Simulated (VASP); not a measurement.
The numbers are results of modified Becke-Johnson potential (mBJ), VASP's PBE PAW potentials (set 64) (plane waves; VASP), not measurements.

VASP input:

KPOINTS:
```
Automatic mesh
0
Gamma
4 4 4
0 0 0
```

INCAR:
```
NELM=200   ! most electronic steps
METAGGA=MBJ
LASPH=.TRUE.
LMIXTAU=.TRUE.
ALGO=Normal
ENCUT=500   ! plane-wave cut-off (eV)
PREC=Accurate
EDIFF=1E-6   ! SCF stop (eV)
ISMEAR=0   ! Gaussian
SYSTEM=C2Si6
ISIF=0
LCHARG=.FALSE.
LWAVE=.FALSE.
SIGMA=0.05   ! width (eV)
LREAL=.FALSE.   ! projection in real space or not
```

File KPOINTS_OPT:
```
k-points along high-symmetry lines
9
Line-mode
Reciprocal
  0.000000   0.000000   0.000000 ! GAMMA
  0.500000   0.500000   0.500000 ! T

  0.500000   0.500000   0.500000 ! T
  0.500000   0.500000   0.500000 ! H_2

  0.500000  -0.500000   0.500000 ! H_0
  0.500000   0.000000   0.000000 ! L

  0.500000   0.000000   0.000000 ! L
  0.000000   0.000000   0.000000 ! GAMMA

  0.000000   0.000000   0.000000 ! GAMMA
  0.500000  -0.500000   0.000000 ! S_0

  0.500000   0.000000   0.500000 ! S_2
  0.500000   0.000000   0.500000 ! F

  0.500000   0.000000   0.500000 ! F
  0.000000   0.000000   0.000000 ! GAMMA
```

POSCAR:
```
C2Si6
1
    5.1503900273     0.1837420751     0.1837420751
    0.1837420751     5.1503900273     0.1837420751
    0.1837420751     0.1837420751     5.1503900273
Si C
6 2
Direct
  0.0334793300   0.9819320153   0.9819320153
  0.2165206700   0.2680679847   0.2680679847
  0.4819320153   0.5334793300   0.9819320153
  0.7680679847   0.7165206700   0.2680679847
  0.4819320153   0.9819320153   0.5334793300
  0.7680679847   0.2680679847   0.7165206700
  0.9428032914   0.4428032914   0.4428032914
  0.3071967086   0.8071967086   0.8071967086
```

POTCAR, in this order: Si C (PBE.64 set). Program: vasp_std. Read from the step before: WAVECAR.

Output of the run:

### OSZICAR
```
       N       E                     dE             d eps       ncg     rms          rms(c)
DAV:   1     0.144064861496E+03    0.14406E+03   -0.72121E+00   546   0.228E+01    0.524E+00
DAV:   2     0.144178579647E+03    0.11372E+00   -0.24893E+00   556   0.115E+01    0.347E+00
DAV:   3     0.145005005838E+03    0.82643E+00   -0.33211E-01   571   0.294E+00    0.205E+00
DAV:   4     0.145938540475E+03    0.93353E+00   -0.78933E-01   571   0.422E+00    0.905E-01
DAV:   5     0.146393785945E+03    0.45525E+00   -0.36711E-01   561   0.290E+00    0.397E-01
DAV:   6     0.146503947580E+03    0.11016E+00   -0.33051E-02   614   0.115E+00    0.277E-01
DAV:   7     0.146637529846E+03    0.13358E+00   -0.48915E-03   611   0.445E-01    0.140E-01
DAV:   8     0.146693059836E+03    0.55530E-01   -0.27984E-03   596   0.306E-01    0.834E-02
DAV:   9     0.146753435932E+03    0.60376E-01   -0.12217E-03   576   0.235E-01    0.310E-02
DAV:  10     0.146755271454E+03    0.18355E-02   -0.29635E-04   631   0.118E-01    0.309E-02
DAV:  11     0.146760830792E+03    0.55593E-02   -0.49254E-05   611   0.416E-02    0.217E-02
DAV:  12     0.146778049758E+03    0.17219E-01   -0.75852E-05   605   0.448E-02    0.983E-03
DAV:  13     0.146775028983E+03   -0.30208E-02   -0.27723E-05   551   0.367E-02    0.491E-03
DAV:  14     0.146778264219E+03    0.32352E-02   -0.86941E-06   566   0.188E-02    0.354E-03
DAV:  15     0.146777039142E+03   -0.12251E-02   -0.14699E-06   374   0.838E-03    0.175E-03
DAV:  16     0.146776941520E+03   -0.97622E-04   -0.36848E-07   293   0.396E-03    0.116E-03
DAV:  17     0.146776344389E+03   -0.59713E-03   -0.16723E-07   288   0.259E-03    0.320E-04
DAV:  18     0.146776541523E+03    0.19713E-03   -0.84107E-08   278   0.173E-03    0.520E-04
DAV:  19     0.146776538716E+03   -0.28063E-05   -0.26825E-08   273   0.120E-03    0.411E-04
DAV:  20     0.146776512663E+03   -0.26054E-04   -0.68410E-09   273   0.512E-04    0.335E-04
DAV:  21     0.146776440092E+03   -0.72571E-04   -0.14947E-09   273   0.258E-04    0.185E-04
DAV:  22     0.146776403095E+03   -0.36996E-04   -0.42435E-09   273   0.436E-04    0.571E-05
DAV:  23     0.146776372460E+03   -0.30635E-04   -0.12675E-09   273   0.275E-04    0.266E-05
DAV:  24     0.146776353264E+03   -0.19196E-04   -0.48219E-10   273   0.161E-04    0.293E-05
DAV:  25     0.146776351871E+03   -0.13931E-05   -0.13432E-10   273   0.772E-05    0.209E-05
DAV:  26     0.146776360791E+03    0.89198E-05   -0.74962E-11   273   0.662E-05    0.461E-06
DAV:  27     0.146776359448E+03   -0.13431E-05   -0.35704E-11   273   0.415E-05    0.578E-06
DAV:  28     0.146776360968E+03    0.15201E-05   -0.17967E-12   273   0.213E-05    0.613E-06
DAV:  29     0.146776360510E+03   -0.45844E-06   -0.80939E-12   273   0.111E-05
   1 F= 0.14677636E+03 E0= 0.14677721E+03  d E =-.169671E-02
       N       E                     dE             ncg
       N       E                     dE             ncg
       N       E                     dE             ncg
       N       E                     dE             ncg
       N       E                     dE             ncg
```

File OUTCAR:
```
------------------------ aborting loop because EDIFF is reached ----------------------------------------
  volume of cell :      136.11
      direct lattice vectors                 reciprocal lattice vectors
     5.150390027  0.183742075  0.183742075     0.194638432 -0.006704609 -0.006704609
     0.183742075  5.150390027  0.183742075    -0.006704609  0.194638432 -0.006704609
     0.183742075  0.183742075  5.150390027    -0.006704609 -0.006704609  0.194638432
 POSITION                                       TOTAL-FORCE (eV/Angst)
 -----------------------------------------------------------------------------------
      0.53328      5.24391      5.24391         0.209274     -0.126681     -0.126681
      1.21368      1.46969      1.46969        -0.209274      0.126681      0.126681
      2.76058      3.01660      5.24391        -0.126681      0.209274     -0.126681
      4.13676      3.88074      1.65344         0.126681     -0.209274      0.126681
      2.76058      5.24391      3.01660        -0.126681     -0.126681      0.209274
      4.13676      1.65344      3.88074         0.126681      0.126681     -0.209274
      5.01853      2.53520      2.53520        -0.037514     -0.037514     -0.037514
      1.87881      4.36214      4.36214         0.037514      0.037514      0.037514
 -----------------------------------------------------------------------------------
    total drift:                               -0.000000      0.000000     -0.000000
  FREE ENERGIE OF THE ION-ELECTRON SYSTEM (eV)
  ---------------------------------------------------
  free  energy   TOTEN  =       146.7763605097 eV

  energy  without entropy=      146.7780572180  energy(sigma->0) =      146.77720886

     CMBJ =    1.0000

     CMBJA=   -0.0120

     CMBJB=    1.0230

     CMBJE=    0.5000

    CMBJ =    1.1601
```
(Selected blocks of OUTCAR.)

**OUTCAR**
```
 val. band max:        5.2559315409   @ k =  -0.2500   0.5000   0.2500

 cond. band min:       5.7972127148   @ k =   0.5000   0.5000   0.2500


 Fermi energy:         5.2905125459

 k-point     1 :       0.0000    0.0000    0.0000
  band No.  band energies     occupation
      1      -8.3300      2.00000
      2      -6.8606      2.00000
      3      -2.9131      2.00000
      4      -2.8331      2.00000
      5      -2.8331      2.00000
      6      -2.2798      2.00000
      7      -2.2798      2.00000
      8       1.1966      2.00000
      9       1.1966      2.00000
     10       2.2412      2.00000
     11       2.2412      2.00000
     12       2.5297      2.00000
     13       3.2703      2.00000
     14       3.9567      2.00000
     15       4.4441      2.00000
     16       4.4441      2.00000
     17       6.6711      0.00000
     18       7.4483      0.00000
     19       7.4483      0.00000
     20       7.8928      0.00000
     21       7.8928      0.00000

 k-point     2 :       0.2500    0.0000   -0.0000
  band No.  band energies     occupation
      1      -8.1249      2.00000
      2      -7.0489      2.00000
      3      -3.8812      2.00000
      4      -2.8437      2.00000
      5      -2.7347      2.00000
      6      -2.2213      2.00000
      7      -0.7269      2.00000
      8       0.8541      2.00000
      9       1.0110      2.00000
     10       1.9422      2.00000
     11       2.1539      2.00000
     12       2.6373      2.00000
     13       2.8383      2.00000
     14       3.4749      2.00000
     15       3.9956      2.00000
     16       4.4774      2.00000
     17       6.2949      0.00000
     18       7.4416      0.00000
     19       8.1112      0.00000
     20       8.4015      0.00000
     21       8.8126      0.00000

 k-point     3 :       0.5000    0.0000   -0.0000
  band No.  band energies     occupation
      1      -7.6811      2.00000
      2      -7.4927      2.00000
      3      -4.3014      2.00000
...
```

mBJ is a potential without an energy functional, so only the levels count. The result is a metal: over the mesh and the path together the gap is zero, so the difference between the printed "val. band max" and "cond. band min" is not a band gap.

The structure was generated: C2Si6 was put into an ordered model structure (R-3m), which need not be its known phase. It was relaxed first, which changed the volume by +11 %. The k-mesh is coarse (spacing up to 0.31 per Å, 2π included), so the numbers may not be converged in it. The cell's shape comes from a PBE relaxation.
